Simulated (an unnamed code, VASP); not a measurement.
# Te2W (2H WTe2 monolayer) in two plane-wave programs, part 2 of 2

Wanted: the spread between two codes on one cell, functional and k mesh. Of the first pair: The structure shown is the start of the unnamed-code relaxation below; VASP solves that cell, so the two are compared at the walk's first step.

VASP 6.6.1 and the unnamed code.

So far. Step 4 (Side by side): The forces differ by 31 meV/Å r.m.s., which is 2.7 % of the r.m.s. force of 1.111 eV/Å (both taken over all components). Where the cell holds vacuum, a pressure given here is an average over it and none of the material. Step 5 (unnamed code: relaxation, PBE): This is the run of step 2 again, met here at its other cell.

## (7) Differences

What differs besides the data sets and the points named for the pairs above, as far as they apply: the data sets hold 46 valence electrons in the unnamed code (on its PAW soft_1 files) and 18 in VASP; the cutoff is 420 eV in the unnamed code and 600 eV in VASP; the unnamed code's pressure holds a Pulay correction, VASP's none. Total energies have different zeros and are not compared.

Both answers:

```
              quantity  unnamed  VASP  difference
        pressure (GPa)   -0.01  -0.22       +0.21
gap on the k mesh (eV)   1.565  1.558      +0.007
```

Forces (eV/Å; atoms numbered as in POSCAR):

```
atom       unnamed x, y, z          VASP x, y, z
  W1   0.000, 0.000, 0.000   0.000, 0.000, 0.000
 Te2  0.000, 0.000, -0.001  0.000, 0.000, -0.074
 Te3   0.000, 0.000, 0.001   0.000, 0.000, 0.074
```

The forces differ by 34 meV/Å r.m.s., where the r.m.s. force is 0.000 eV/Å in the unnamed code and 0.035 eV/Å in VASP: the atoms lie near their places of rest in the unnamed code, so a percentage would say little (all taken over all components). A gap on the mesh is an upper bound, since the band edges may lie between its points; neither run holds spin-orbit coupling, which can move the band edges of a compound of W. Where the cell holds vacuum, a pressure given here is an average over it and none of the material.

## (8) Other set-ups

Further runs change the set-up of one program: the unnamed code's method, potentials or start, or VASP's data sets, cutoff or form of LDA. The table gives the unnamed code less VASP for each quantity, since a change that brings one quantity closer may part another.

```
                                   run  r.m.s. force difference (meV/Å)  pressure (GPa)  gap on the k mesh (eV)
                              as above                               34            0.21                  0.0068
VASP with the data sets W and Te_sv_GW                               36            0.50                   0.010
```

## (9) the unnamed code: relaxation, PBE

This run makes the geometry at which the two programs are then compared.

The structure compared here is the end of the unnamed-code relaxation.

input.yaml reads:

```yaml
crystal:
  lattice:
    - [3.5625680323, 0.0, 0.0]
    - [-1.7812840162, 3.0852744187, 0.0]
    - [0.0, 0.0, 16.89]
  atoms:
    - { symbol: W, position: [0.0, 0.0, 0.5] }
    - { symbol: Te, position: [0.3333333333, 0.6666666667, 0.6072534806] }
    - { symbol: Te, position: [0.3333333333, 0.6666666667, 0.3927465194] }
kpoints:
  mp_grid: { grid: [8, 8, 1] }
scf:
  occupations: { method: fermi_dirac, width: 0.05 }
  max_iter: 100
  lower_state_search: "off"
hamiltonian:
  xc: pbe
  pseudopotentials: { kind: paw, paw: { folder: soft_1 } }
relax:
  adjacent_minimum: "off"
  f_tol: 0.01
  max_steps: 60
  cell: { fix: [c, alpha, beta] }
```

Launch:

```bash
$ dft run input.yaml --threads 4 --pin off --max-ram 10240MiB --backend cpu --events-out ev --progress --plain --runs-dir out
```

Numbers of over 12 decimals in the logs are rounded to 6 here.

Output:

```text
[...]
Crystal: 3 atoms, lattice volume = 185.646 Å³
Basis set: ecut = 420 eV, 3579 PW (Γ), exchange–correlation on 48×48×240 points (8 copies of the dense FFT grid, shifted against one another)
Bands: 28, of which v1, the nominal top of the filled ones, is band 23 counted from 1 (22 counted from 0)
Symmetry: 12 space group operations
[...]
k-points: 10 of 64 (time reversal used)
[...]
P = ⅓ Tr σ = -0.0034 GPa (-0.034 kbar)
--- Relaxed structure (3 steps of the walk, 2 accepted, 1 SCFs on fresh bases) ---
[...]
cell:  # Å, volume = 185.2618 Å³
    - [3.558875, 2.8837626188440378e-11, 0]
    - [-1.779438, 3.082076, 0]
    - [0, 0, 16.89]
  atoms:
    - { symbol: W, position: [0, -2.878355989888597e-17, 0.5] }
    - { symbol: Te, position: [0.333333, 0.666667, 0.607373] }
    - { symbol: Te, position: [0.333333, 0.666667, 0.392627] }
[key lines of the parts left out:]
SCF converged after 5 iterations
Free energy (F): -24346.221513 eV
Fermi energy:    2.951342 eV
```

It took 4.1 s on 4 threads of Arm Neoverse V2, shared host; peak memory 0.44 GiB.

## (10) VASP: single point, PBE, cell relaxed in part, pair 3

The same cell, functional, mesh and smearing now go to VASP, with its own data sets.

INCAR reads:

```
SYSTEM = Te2W
PREC = Accurate
ENCUT = 600
EDIFF = 1E-06
NELM = 120
ISMEAR = -1
SIGMA = 0.05
LREAL = .FALSE.
ALGO = Normal
GGA = PE
NBANDS = 15
LASPH = .TRUE.
LORBIT = 11
LWAVE = .FALSE.
LCHARG = .FALSE.
ISIF = 2
GGA_COMPAT = .FALSE.
EFERMI = MIDGAP
```

POSCAR reads:

```
Te2W
1.0
    3.5588752235      0.0000000000      0.0000000000
   -1.7794376118      3.0820763524      0.0000000000
    0.0000000000      0.0000000000     16.8900000000
W Te
1 2
Direct
    0.0000000000      0.0000000000      0.5000000000
    0.3333333333      0.6666666667      0.6073734546
    0.3333333333      0.6666666667      0.3926265454
```

KPOINTS reads:

```
Automatic mesh
0
Gamma
8 8 1
0 0 0
```

The projector-augmented-wave data sets are W and Te (PBE family, release 64).

Launch:

```bash
$ mpirun -np 1 vasp_std
```

Output:

```text
[... set-up lines as in an earlier step ...]
 entering main loop
       N       E                     dE             d eps       ncg     rms          rms(c)
DAV:   1     0.108234785282E+03    0.10823E+03   -0.65365E+03   300   0.999E+02
DAV:   2    -0.929189022382E+01   -0.11753E+03   -0.10810E+03   430   0.166E+02
DAV:   3    -0.199379691637E+02   -0.10646E+02   -0.10492E+02   426   0.559E+01
DAV:   5    -0.202465093323E+02   -0.35093E-02   -0.35092E-02   470   0.120E+00    0.185E+01
[...]
DAV:  19    -0.194821600492E+02   -0.37775E-05   -0.24941E-07   304   0.389E-03    0.260E-03
DAV:  20    -0.194821614440E+02   -0.13948E-05   -0.11408E-07   290   0.164E-03    0.117E-03
DAV:  21    -0.194821621269E+02   -0.68288E-06   -0.44594E-08   276   0.100E-03
   1 F= -.19482162E+02 E0= -.19482162E+02  d E =-.306445E-06
```

From OUTCAR (step 10):

```text
  Total       -0.2383816     -0.2383816     -0.2690720      0.0000000      0.0000000     -0.0000000
  in kB       -2.0615671     -2.0615671     -2.3269834      0.0000000      0.0000000     -0.0000000
  external PRESSURE =      -2.1500392 kB  Pullay stress =       0.0000000 kB

 POSITION                                       TOTAL-FORCE (eV/Angst)
 -----------------------------------------------------------------------------------
      0.00000      0.00000      8.44500        -0.000000      0.000000      0.000000
     -0.00000      2.05472     10.25854        -0.000000      0.000000     -0.072489
     -0.00000      2.05472      6.63146         0.000000     -0.000000      0.072489
 -----------------------------------------------------------------------------------
    total drift:                                0.000000     -0.000000     -0.000000

  FREE ENERGIE OF THE ION-ELECTRON SYSTEM (eV)
  ---------------------------------------------------
  free  energy   TOTEN  =       -19.4821621269 eV

  energy  without entropy=      -19.4821618204  energy(sigma->0) =      -19.48216197

[... 3 further parts left out ...]
[key lines of the parts left out:]
E-fermi :   0.6540
```

## (11) Side by side

What differs besides the data sets and the points named for the pairs above, as far as they apply: the data sets hold 46 valence electrons in the unnamed code (on its PAW soft_1 files) and 18 in VASP. Total energies have different zeros and are not compared.

The two programs side by side:

```
              quantity  unnamed  VASP  difference
        pressure (GPa)    0.00  -0.21       +0.21
gap on the k mesh (eV)   1.398  1.384      +0.013
```

Forces (eV/Å; atoms numbered as in POSCAR):

```
atom      unnamed x, y, z          VASP x, y, z
  W1  0.000, 0.000, 0.000   0.000, 0.000, 0.000
 Te2  0.000, 0.000, 0.000  0.000, 0.000, -0.072
 Te3  0.000, 0.000, 0.000   0.000, 0.000, 0.072
```

The forces differ by 34 meV/Å r.m.s., where the r.m.s. force is 0.000 eV/Å in the unnamed code and 0.034 eV/Å in VASP: the atoms lie near their places of rest in the unnamed code, so a percentage would say little (all taken over all components). A gap on the mesh is an upper bound, since the band edges may lie between its points; neither run holds spin-orbit coupling, which can move the band edges of a compound of W. Where the cell holds vacuum, a pressure given here is an average over it and none of the material.

## (12) Summary of results

| Item | Value |
| --- | --- |
| r.m.s. force difference (single point, PBE, start cell, pair 1) | 2.7 % of the r.m.s. force |
| r.m.s. force difference (single point, PBE, cell relaxed in part, pair 2) | 34 meV/Å |
| r.m.s. force difference (single point, PBE, cell relaxed in part, pair 3) | 34 meV/Å |

What this shows: The r.m.s. force difference is 34 meV/Å (single point, PBE, cell relaxed in part, pair 2), beyond the 12 meV/Å picked in this series as the mark of a large difference. The data sets hold unlike numbers of valence electrons (46 in the unnamed code and 18 in VASP), so part of the differences may come from the potentials. Single point, PBE, cell relaxed in part, pair 2, VASP with the data sets W and Te_sv_GW: the difference in pressure goes from 0.21 to 0.50 GPa; the difference in gap on the k mesh goes from 0.0068 to 0.010 eV. What causes the difference of the single point, PBE, cell relaxed in part, pair 3 pair stays open here. How closely two codes agree says nothing of how well the functional describes the real material.

[Lines on the potential files, build, host, timing and source positions are cut from VASP's logs without a mark.]

[Logs are printed without paths, hosts, clocks, repeated set-up lines and the standing remarks that a program may print on its own settings, such as how far it seeks lower states.]

[Hosts, paths, dates, database ids (printed as entryN), source tags and the programs' standing remarks are cut or masked in the printed files.]

[VASP runs that did not converge can be left out without a line of their own.]
